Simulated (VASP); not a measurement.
All values below come from PBE GGA, VASP's PBE PAW potentials (set 64) (plane waves; VASP 6.6.1).

VASP ran on this input.

File POSCAR:
```
Ir(211) slab
1
    6.7062055788     0.0000000000     0.0000000000
    0.0000000000     2.7377969646     0.0000000000
    0.0000000000     0.0000000000    24.6083420065
Ir
12
Direct
  0.6763462093   0.2500000000   0.3298942803
  0.9980407160   0.7500000000   0.3587005929
  0.3293823490   0.2500000000   0.3840232843
  0.6615886542   0.7500000000   0.4213432166
  0.0023541154   0.2500000000   0.4532385412
  0.3344502401   0.7500000000   0.4834509837
  0.6655497599   0.2500000000   0.5165490163
  0.9976458846   0.7500000000   0.5467614588
  0.3384113458   0.2500000000   0.5786567834
  0.6706176510   0.7500000000   0.6159767157
  0.0019592840   0.2500000000   0.6412994071
  0.3236537907   0.7500000000   0.6701057197
```

### KPOINTS
```
Automatic mesh
0
Gamma
4 10 1
0 0 0
```

INCAR:
```
! general
SYSTEM  = Ir(211) slab
PREC    = Normal
ENCUT   = 400   ! plane-wave cut-off (eV)
LREAL   = .False.   ! projection in real space or not
LASPH   = .True.

! electronic loop
EDIFF   = 1E-6   ! SCF stop (eV)
NELM    = 100
NELMIN  = 4
ALGO    = Normal
LMAXMIX = 6

! smearing
ISMEAR  = 1
SIGMA   = 0.1   ! width (eV)

! functional
GGA     = PE   ! PBE

! output
LWAVE   = .False.
LCHARG  = .False.
LORBIT  = 11   ! lm-projected
LVHAR   = .True.

! other
LDIPOL  = .True.
IDIPOL  = 3
DIPOL   = 0.5 0.5 0.5
```

POTCAR, in this order: Ir (PBE.64 set). Program: vasp_std. Read from the step before: WAVECAR.

The run wrote:

### OUTCAR
```
 ion  position               nearest neighbor table
   1  0.676  0.250  0.330-   4 2.64   4 2.64   2 2.65   2 2.65   3 2.68
   2  0.998  0.750  0.359-   1 2.65   1 2.65   3 2.68   3 2.68   5 2.70   5 2.70   4 2.73
   3  0.329  0.250  0.384-   1 2.68   2 2.68   2 2.68   4 2.77   4 2.77   5 2.78   6 2.80   6 2.80
  LATTYP: Found a simple orthorhombic cell.
 ALAT       =     2.7377969646
 B/A-ratio  =     2.4494897414
 C/A-ratio  =     8.9883736174
 Subroutine PRICEL returns:
 Original cell was already a primitive cell.
 Subroutine GETGRP returns: Found  4 space group operations
The static configuration has the point symmetry S_2 .
 The point group associated with its full space group is C_2h.
The dynamic configuration has the point symmetry S_2 .
 Subroutine INISYM returns: Found  4 space group operations
 Subroutine IBZKPT returns following result:
 Found     18 irreducible k-points:

 Following reciprocal coordinates:
            Coordinates               Weight
  0.000000  0.000000  0.000000      1.000000
  0.250000  0.000000  0.000000      2.000000
  0.500000  0.000000  0.000000      1.000000
  0.000000  0.100000  0.000000      2.000000
  0.250000  0.100000  0.000000      4.000000
  0.500000  0.100000  0.000000      2.000000
  0.000000  0.200000  0.000000      2.000000
  0.250000  0.200000  0.000000      4.000000
  0.500000  0.200000  0.000000      2.000000
  0.000000  0.300000  0.000000      2.000000
  0.250000  0.300000  0.000000      4.000000
  0.500000  0.300000  0.000000      2.000000
  0.000000  0.400000  0.000000      2.000000
  0.250000  0.400000  0.000000      4.000000
  0.500000  0.400000  0.000000      2.000000
  0.000000  0.500000  0.000000      1.000000
  0.250000  0.500000  0.000000      2.000000
  0.500000  0.500000  0.000000      1.000000
   k-points           NKPTS =     18   k-points in BZ     NKDIM =     18   number of bands    NBANDS=     64
   number of dos      NEDOS =    301   number of ions     NIONS =     12
...
```

OSZICAR:
```
       N       E                     dE             d eps       ncg     rms          rms(c)
DAV:   1    -0.100063948783E+03   -0.10006E+03   -0.19527E-03  4192   0.315E-01    0.191E-01
DAV:   2    -0.100067700317E+03   -0.37515E-02   -0.23621E-02  4352   0.115E+00    0.598E-01
DAV:   3    -0.100063606915E+03    0.40934E-02   -0.13210E-02  4384   0.892E-01    0.134E-01
DAV:   4    -0.100063426633E+03    0.18028E-03   -0.97297E-04  3928   0.201E-01    0.218E-02
DAV:   5    -0.100063429735E+03   -0.31025E-05   -0.77697E-05  3400   0.517E-02    0.124E-02
DAV:   6    -0.100063429079E+03    0.65630E-06   -0.71592E-06  2544   0.200E-02
   1 F= -.10006343E+03 E0= -.10006036E+03  d E =-.921973E-02
```

OUTCAR:
```
------------------------ aborting loop because EDIFF is reached ----------------------------------------
  FORCE on cell =-STRESS in cart. coord.  units (eV):
  Direction    XX          YY          ZZ          XY          YZ          ZX
  --------------------------------------------------------------------------------------
  Total       -6.9006178     -9.2831445      0.2018576      0.0000000      0.0000000     -0.8228561
  in kB      -24.4702329    -32.9188944      0.7158058      0.0000000      0.0000000     -2.9179243
  external PRESSURE =     -18.8911072 kB  Pullay stress =       0.0000000 kB
  volume of cell :      451.81
      direct lattice vectors                 reciprocal lattice vectors
     6.706205579  0.000000000  0.000000000     0.149115620  0.000000000  0.000000000
     0.000000000  2.737796965  0.000000000     0.000000000  0.365257180  0.000000000
     0.000000000  0.000000000 24.608342006     0.000000000  0.000000000  0.040636626
 POSITION                                       TOTAL-FORCE (eV/Angst)
 -----------------------------------------------------------------------------------
      4.53572      0.68445      8.11815         0.004844     -0.000000      0.007920
      6.69307      2.05335      8.82703         0.062897     -0.000000     -0.031548
      2.20891      0.68445      9.45018        -0.000218      0.000000     -0.020231
      4.43675      2.05335     10.36856         0.062917     -0.000000      0.045837
      0.01579      0.68445     11.15345         0.027979     -0.000000     -0.046792
      2.24289      2.05335     11.89693         0.043959      0.000000     -0.009466
      4.46331      0.68445     12.71141        -0.043959     -0.000000      0.009466
      6.69042      2.05335     13.45489        -0.027979     -0.000000      0.046792
      2.26946      0.68445     14.23978        -0.062917     -0.000000     -0.045837
      4.49730      2.05335     15.15817         0.000218     -0.000000      0.020231
      0.01314      0.68445     15.78132        -0.062897     -0.000000      0.031548
      2.17049      2.05335     16.49019        -0.004844     -0.000000     -0.007920
 -----------------------------------------------------------------------------------
    total drift:                                0.000000     -0.000000      0.000000
  FREE ENERGIE OF THE ION-ELECTRON SYSTEM (eV)
  ---------------------------------------------------
  free  energy   TOTEN  =      -100.0634290790 eV

  energy  without entropy=     -100.0542093443  energy(sigma->0) =     -100.06035583

 total charge

# of ion       s       p       d       tot
------------------------------------------
    1        0.670   0.469   6.964   8.102
    2        0.677   0.597   6.908   8.182
    3        0.655   0.593   6.905   8.153
    4        0.667   0.717   6.953   8.337
    5        0.663   0.709   6.962   8.334
    6        0.660   0.706   6.938   8.304
    7        0.660   0.706   6.938   8.304
    8        0.663   0.709   6.962   8.334
    9        0.667   0.717   6.953   8.337
   10        0.655   0.593   6.905   8.153
   11        0.677   0.597   6.908   8.182
   12        0.670   0.469   6.964   8.102
--------------------------------------------------
tot          7.983   7.582  83.261  98.826
```
(Selected blocks of OUTCAR.)

The run did not end as a converged relaxation.

The cell is a thin slab with vacuum, built from Ir (fcc): (211) face.
